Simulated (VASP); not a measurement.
# PbIBr (P4/nmm) in VASP: single point with PBE

Aim: the single point of PbIBr with PBE.

Program: VASP 6.6.1. These are calculated values, not measurements. Logs are shortened: lines on timing, memory, paths and dates and some standing lists are left out, and cuts for length are marked.

## (1) The cell of the first run

Symmetry: P4/nmm, No. 129, tetragonal system. The conventional cell has a = 4.742 Å, b = 4.742 Å, c = 8.610 Å, α = 90.00°, β = 90.00°, γ = 90.00°. Within 4.0 Å of Pb (site symmetry 4mm) lie 4 I at 2.91 Å and 5 Br at 3.61 to 3.92 Å. I (site symmetry -4m2) has 4 Pb at 2.91 Å and 4 I at 3.35 Å and 4 Br at 3.83 Å within 3.9 Å. Within 4.8 Å of Br (site symmetry 4mm) lie 6 Pb at 3.61 to 4.69 Å and 4 I at 3.83 Å and 8 Br at 4.23 to 4.74 Å.

## (2) Single point, PBE

The input, INCAR:

```
SYSTEM = PbIBr
ALGO = Normal ; EDIFF = 1E-6
ENCUT = 500 ; GGA = PE
GGA_COMPAT = .FALSE. ; ISIF = 2
ISMEAR = -1 ; LASPH = .TRUE.
LCHARG = .FALSE. ; LREAL = .FALSE.
LWAVE = .FALSE. ; NBANDS = 37
NELM = 120 ; PREC = Accurate
SIGMA = 0.1
```

The input, KPOINTS:

```
k-points
0
G
  7 7 4
  0 0 0
```

The input, POSCAR:

```
PbIBr
1.0
    4.7416450000      0.0000000000      0.0000000000
    0.0000000000      4.7416450000      0.0000000000
    0.0000000000      0.0000000000      8.6098290000
Pb I Br
2 2 2
Direct
    0.0000000000      0.5000000000      0.1950000000
    0.5000000000      0.0000000000      0.8050000000
    0.0000000000      0.0000000000      0.0000000000
    0.5000000000      0.5000000000      0.0000000000
    0.0000000000      0.5000000000      0.6500000000
    0.5000000000      0.0000000000      0.3500000000
```

Potentials or basis: VASP PAW PBE potentials, release 64 (Pb_d, I, Br).

On the command line:

```console
> cat potpaw_PBE.64/Pb_d/POTCAR potpaw_PBE.64/I/POTCAR potpaw_PBE.64/Br/POTCAR > POTCAR
> mpirun -np 1 vasp_std > vasp.out
```

OUTCAR:

```text
SYSTEM = PbIBr
   EDIFF = 1E-6
   ENCUT = 500
   GGA = PE
   ISIF = 2
   ISMEAR = -1
   LASPH = .TRUE.
   LREAL = .FALSE.
   NELM = 120
   PREC = Accurate

 ion  position               nearest neighbor table
   1  0.000  0.500  0.195-   3 2.91   4 2.91   3 2.91   4 2.91
   2  0.500  0.000  0.805-   3 2.91   4 2.91   4 2.91   3 2.91
   3  0.000  0.000  0.000-   1 2.91   2 2.91   1 2.91   2 2.91   4 3.35   4 3.35   4 3.35   4 3.35

   4  0.500  0.500  0.000-   1 2.91   2 2.91   2 2.91   1 2.91   3 3.35   3 3.35   3 3.35   3 3.35

   5  0.000  0.500  0.650-
   6  0.500  0.000  0.350-

  LATTYP: Found a simple tetragonal cell.
 ALAT       =     4.7416450000
 C/A-ratio  =     1.8157894570

  Lattice vectors:

 A1 = (   4.7416450000,   0.0000000000,   0.0000000000)
 A2 = (   0.0000000000,   4.7416450000,   0.0000000000)
 A3 = (   0.0000000000,   0.0000000000,   8.6098290000)

Analysis of symmetry for initial positions (statically):
=====================================================================
 Subroutine PRICEL returns:
 Original cell was already a primitive cell.

 Routine SETGRP: Setting up the symmetry group for a
 simple tetragonal supercell.

 Subroutine GETGRP returns: Found 16 space group operations
 (whereof  8 operations were pure point group operations)
 out of a pool of 16 trial point group operations.

The static configuration has the point symmetry D_2d.
 The point group associated with its full space group is D_4h.

Analysis of symmetry for dynamics (positions and initial velocities):
=====================================================================
 Subroutine PRICEL returns:
 Original cell was already a primitive cell.

 Routine SETGRP: Setting up the symmetry group for a
 simple tetragonal supercell.

 Subroutine GETGRP returns: Found 16 space group operations
 (whereof  8 operations were pure point group operations)
 out of a pool of 16 trial point group operations.

The dynamic configuration has the point symmetry D_2d.
 The point group associated with its full space group is D_4h.

 Subroutine INISYM returns: Found 16 space group operations
 (whereof  8 operations are pure point group operations),
 and found     1 'primitive' translations

----------------------------------------------------------------------------------------

                                     Primitive cell

  volume of cell :     193.5765

  direct lattice vectors                    reciprocal lattice vectors
     4.741645000  0.000000000  0.000000000     0.210897273  0.000000000  0.000000000
     0.000000000  4.741645000  0.000000000     0.000000000  0.210897273  0.000000000
     0.000000000  0.000000000  8.609829000     0.000000000  0.000000000  0.116146325

  length of vectors
     4.741645000  4.741645000  8.609829000     0.210897273  0.210897273  0.116146325

  position of ions in fractional coordinates (direct lattice)
     0.000000000  0.500000000  0.195000000
     0.500000000  0.000000000  0.805000000
     0.000000000  0.000000000  0.000000000
     0.500000000  0.500000000  0.000000000
     0.000000000  0.500000000  0.650000000
     0.500000000  0.000000000  0.350000000

  ion indices of the primitive-cell ions
   primitive index   ion index
                 1           1
                 2           2
                 3           3
                 4           4
                 5           5
                 6           6

----------------------------------------------------------------------------------------

 KPOINTS: k-points

Automatic generation of k-mesh.
 Grid dimensions read from file:
 generate k-points for:    7    7    4

 Generating k-lattice:

  Cartesian coordinates                     Fractional coordinates (reciprocal lattice)
     0.030128182  0.000000000  0.000000000     0.142857143  0.000000000  0.000000000
     0.000000000  0.030128182  0.000000000     0.000000000  0.142857143  0.000000000
     0.000000000  0.000000000  0.029036581     0.000000000  0.000000000  0.250000000

  Length of vectors
     0.030128182  0.030128182  0.029036581

  Shift w.r.t. Gamma in fractional coordinates (k-lattice)
     0.000000000  0.000000000  0.000000000

 Subroutine IBZKPT returns following result:
 ===========================================

 Found     30 irreducible k-points:

 Following reciprocal coordinates:
            Coordinates               Weight
  0.000000  0.000000  0.000000      1.000000
  0.142857  0.000000  0.000000      4.000000
  0.285714  0.000000  0.000000      4.000000
  0.428571  0.000000  0.000000      4.000000
  0.142857  0.142857  0.000000      4.000000
  0.285714  0.142857  0.000000      8.000000
[... 16 lines left out ...]
  0.285714  0.000000  0.500000      4.000000
  0.428571  0.000000  0.500000      4.000000
 [... further k-points ...]
   k-points           NKPTS =     30   k-points in BZ     NKDIM =     30   number of bands    NBANDS=     37
   number of dos      NEDOS =    301   number of ions     NIONS =      6
   total plane-waves  NPLWV =  82944
   dimension x,y,z NGX =    36 NGY =   36 NGZ =   64
   dimension x,y,z NGXF=    72 NGYF=   72 NGZF=  128
   ions per type =               2   2   2
   NGX,Y,Z   is equivalent  to a cutoff of  12.62, 12.62, 12.36 a.u.
   NGXF,Y,Z  is equivalent  to a cutoff of  25.24, 25.24, 24.72 a.u.
 SYSTEM =  PbIBr
   PREC   = accura    normal or accurate (medium, high low for compatibility)
   ISTART =      0    job   : 0-new  1-cont  2-samecut
   ICHARG =      2    charge: 1-file 2-atom 10-const
   ISPIN  =      1    spin polarized calculation?
   LNONCOLLINEAR =      F non collinear calculations
   LSORBIT =      F    spin-orbit coupling
   LASPH  =      T    aspherical Exc in radial PAW
   ENCUT  =  500.0 eV  36.75 Ry    6.06 a.u.   8.65  8.65 15.70*2*pi/ulx,y,z
   NELM   =    120;   NELMIN=  2; NELMDL= -5     # of ELM steps
   EDIFF  = 0.1E-05   stopping-criterion for ELM
   LREAL  =      F    real-space projection
   EDIFFG = 0.1E-04   stopping-criterion for IOM
   NSW    =      0    number of steps for IOM
   IBRION =     -1    ionic relax: 0-MD 1-quasi-New 2-CG
   NFREE  =      0    steps in history (QN), initial steepest desc. (CG)
   ISIF   =      2    stress and relaxation
   ISYM   =      2    0-nonsym 1-usesym 2-fastsym
   POTIM  = 0.5000    time-step for ionic-motion
   TEBEG  =    0.0;   TEEND  =   0.0 temperature during run
   PSTRESS=    0.0 pullay stress
   NELECT =      56.0000    total number of electrons
   NUPDOWN=      -1.0000    fix difference up-down
   EMIN   =  10.00;   EMAX   =-10.00  energy-range for DOS
   EFERMI =   0.00;   METHOD = LEGACY
   ISMEAR =    -1;   SIGMA  =   0.10  broadening in eV -4-tet -1-fermi 0-gaus
   EFERMI_NEDOS =   21; number of points for ismear=-14 and -15
   IALGO  =     38    algorithm
   IMIX   =      4    mixing-type and parameters
     AMIX     =   0.40;   BMIX     =  1.00
     AMIX_MAG =   1.60;   BMIX_MAG =  1.00
  volume/ion in A,a.u.               =      32.26       217.72
  Fermi-wavevector in a.u.,A,eV,Ry     =   1.082730  2.046062 15.950153  1.172303
  Thomas-Fermi vector in A             =   2.218778
   LORBIT       =      0    0 simple, 1 ext, 2 COOP (PROOUT), +10 PAW based schemes
   GGA     = PE    functional components
   LHFCALC =     F    Hartree Fock is set to
   AEXX    =    0.0000 exact exchange contribution
   IVDW    =     0    specifies the selected vdW correction
   LEPSILON=     F    determine dielectric tensor
   LRPA    =     F    only Hartree local field effects (RPA)
 non-spin polarized calculation
  energy-cutoff  :      500.00
  volume of cell :      193.58
 maximum number of plane-waves:      4968
 NGX is ok and might be reduce to    36
   NGX = 17   NGY = 17   NGZ = 31

 number of electron      56.0000002 magnetization

 Free energy of the ion-electron system (eV)
  ---------------------------------------------------
  ext. energy  EPLUGINS =         0.00000000
  ---------------------------------------------------
  free energy    TOTEN  =       -14.32654105 eV

  energy without entropy =      -14.32479725  energy(sigma->0) =      -14.32566915

 E-fermi :   4.2033     XC(G=0):  -8.9107

 val. band max:        3.7397003308   @ k =   0.4286   0.4286   0.0000
 cond. band min:       4.3614464088   @ k =   0.0000   0.0000   0.5000
 fundamental gap:      0.6217460781
 Fermi energy:         4.2033473042

 k-point     1 :       0.0000    0.0000    0.0000
  band No.  band energies     occupation
      1     -13.0475      2.00000
      2     -12.9612      2.00000
      3     -12.9612      2.00000
      4     -12.9493      2.00000
      5     -12.9276      2.00000
      6     -12.9276      2.00000
[... 29 lines left out ...]
     36      10.0045      0.00000
     37      10.5111      0.00000

 k-point     2 :       0.1429    0.0000    0.0000
  band No.  band energies     occupation
      1     -13.0522      2.00000
      2     -12.9595      2.00000
      3     -12.9568      2.00000
      4     -12.9519      2.00000
      5     -12.9463      2.00000
      6     -12.9292      2.00000
[... 29 lines left out ...]
     36      10.4179      0.00000
     37      10.8644      0.00000

 k-point     3 :       0.2857    0.0000    0.0000
  band No.  band energies     occupation
      1     -13.0606      2.00000
      2     -13.0010      2.00000
      3     -12.9549      2.00000
      4     -12.9479      2.00000
      5     -12.9407      2.00000
      6     -12.9339      2.00000
[... 29 lines left out ...]
     36      10.7801      0.00000
     37      10.9754      0.00000

 k-point     4 :       0.4286    0.0000    0.0000
  band No.  band energies     occupation
      1     -13.0606      2.00000
      2     -13.0416      2.00000
      3     -12.9481      2.00000
      4     -12.9407      2.00000
      5     -12.9404      2.00000
      6     -12.9378      2.00000
[... 29 lines left out ...]
     36      10.6372      0.00000
     37      11.7689      0.00000
[... 683 lines left out ...]
      1     -13.0522      2.00000
      2     -12.9594      2.00000
      3     -12.9568      2.00000
      4     -12.9521      2.00000
      5     -12.9464      2.00000
      6     -12.9294      2.00000
[... 29 lines left out ...]
     36      10.8461      0.00000
     37      10.9975      0.00000

 k-point    23 :       0.2857    0.0000    0.5000
  band No.  band energies     occupation
      1     -13.0606      2.00000
      2     -13.0011      2.00000
      3     -12.9548      2.00000
      4     -12.9479      2.00000
      5     -12.9408      2.00000
      6     -12.9340      2.00000
[... 29 lines left out ...]
     36      10.9535      0.00000
     37      11.2395      0.00000

 k-point    24 :       0.4286    0.0000    0.5000
  band No.  band energies     occupation
      1     -13.0607      2.00000
      2     -13.0417      2.00000
      3     -12.9481      2.00000
      4     -12.9407      2.00000
      5     -12.9405      2.00000
      6     -12.9379      2.00000
[... 29 lines left out ...]
     36      11.0034      0.00000
     37      11.8455      0.00000

 [... further k-points ...]

------------------------ aborting loop because EDIFF is reached ----------------------------------------

  FORCE on cell =-STRESS in cart. coord.  units (eV):
  Direction    XX          YY          ZZ          XY          YZ          ZX
  --------------------------------------------------------------------------------------
  -------------------------------------------------------------------------------------
  Total       15.6060689     15.6060689      9.5992647      0.0000000     -0.0000000      0.0000000
  in kB      129.1669800    129.1669800     79.4503750      0.0000000     -0.0000000      0.0000000
  external PRESSURE =     112.5947783 kB  Pullay stress =       0.0000000 kB

 VOLUME and BASIS-vectors are now :
 -----------------------------------------------------------------------------
  energy-cutoff  :      500.00
  volume of cell :      193.58
      direct lattice vectors                 reciprocal lattice vectors
     4.741645000  0.000000000  0.000000000     0.210897273  0.000000000  0.000000000
     0.000000000  4.741645000  0.000000000     0.000000000  0.210897273  0.000000000
     0.000000000  0.000000000  8.609829000     0.000000000  0.000000000  0.116146325

 POSITION                                       TOTAL-FORCE (eV/Angst)
 -----------------------------------------------------------------------------------
      0.00000      2.37082      1.67892         0.000000      0.000000      3.836343
      2.37082      0.00000      6.93091        -0.000000     -0.000000     -3.836343
      0.00000      0.00000      0.00000         0.000000     -0.000000     -0.000000
      2.37082      2.37082      0.00000         0.000000     -0.000000     -0.000000
      0.00000      2.37082      5.59639         0.000000      0.000000      0.280027
      2.37082      0.00000      3.01344         0.000000     -0.000000     -0.280027
 -----------------------------------------------------------------------------------
    total drift:                                0.000000      0.000000      0.000000

  FREE ENERGIE OF THE ION-ELECTRON SYSTEM (eV)
  ---------------------------------------------------
  free  energy   TOTEN  =       -14.3265410547 eV

  energy  without entropy=      -14.3247972503  energy(sigma->0) =      -14.32566915
```

Wall time 6 min (1 thread of Intel Xeon 8259CL, shared host); peak memory 0.38 GiB.

Results:

| Property | Result |
| --- | --- |
| Free energy | -14.3265 eV |
| Pressure | 11.3 GPa |
| Largest force | 3.836 eV/Å |
| Band gap on the k mesh | 0.62 eV (least direct gap 0.91 eV) |

Forces on the atoms (eV/Å):
```
Pb   0.000  0.000  3.836
Pb   0.000  0.000 -3.836
I    0.000  0.000  0.000
I    0.000  0.000  0.000
Br   0.000  0.000  0.280
Br   0.000  0.000 -0.280
```

Caveat: the cell stands under pressure; spin-orbit coupling is left out, which moves the levels of the heavy elements; forces of over 1 eV/Å act on the atoms, so gaps and moduli don't describe the material at rest.
